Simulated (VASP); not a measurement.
Consider the following.

```yaml
crystal:
  lattice:
    - [2.33922, -4.05165, 0.00000]
    - [2.33922, 4.05165, 0.00000]
    - [0.00000, 0.00000, 7.67084]
  atoms:
    - { symbol: Pb, position: [0.00000, 0.00000, 0.00000] }
    - { symbol: I, position: [0.33333, 0.66667, 0.24244] }
    - { symbol: I, position: [0.66667, 0.33333, 0.75756] }
```

Calculation: PBE GGA, VASP's PBE PAW potentials (set 64) (plane waves; VASP). Settings: 480 eV cut-off, 8×8×6 Γ-centred mesh, Gaussian smearing of 0.050 eV, potentials Pb_d I.

Without a dispersion term in the relaxation, distances and binding between the weakly bound layers, chains or molecules are unreliable, and so is what depends on them.

Each row applies one change to this cell, which was relaxed at other settings and keeps the small stress of the first row; at a fixed cut-off the stress holds a Pulay part, so it need not integrate to ΔE exactly. Stress is in GPa, positive when the cell is compressed. The first row is a single point with the ions held fixed, while the sheared rows relax them. The step in σxx, σyy and σzz from the first row to the others hardly changes with the size of the shear: it is an offset between the runs, not a response to the shear.

```tsv
change	ΔE (meV/atom)	σxx	σyy	σzz	largest shear component, with its sign (GPa)
none	0.0	-0.05	-0.05	-0.01	0.00
shear strain γ_xy = -1.0 % with the ions relaxed	0.1	0.01	0.01	0.06	0.08
shear strain γ_xy = +1.5 % with the ions relaxed	0.2	0.01	0.01	0.06	-0.11
shear strain γ_xy = -1.5 % with the ions relaxed	0.2	0.01	0.01	0.06	0.11
shear strain γ_xy = +2.0 % with the ions relaxed	0.4	0.00	0.01	0.06	-0.14
shear strain γ_xy = -2.0 % with the ions relaxed	0.4	0.00	0.01	0.06	0.14
shear strain γ_xy = +2.5 % with the ions relaxed	0.6	0.00	0.01	0.06	-0.18
shear strain γ_xy = -2.5 % with the ions relaxed	0.6	0.00	0.01	0.06	0.18
shear strain γ_xy = +3.0 % with the ions relaxed	0.9	-0.01	0.01	0.05	-0.21
shear strain γ_xy = -3.0 % with the ions relaxed	0.9	-0.01	0.01	0.05	0.21
```

Failed runs are left out, and for metals the shear rows, which the mesh's noise covers.

The compound is PbI2 in the 1T layered structure.
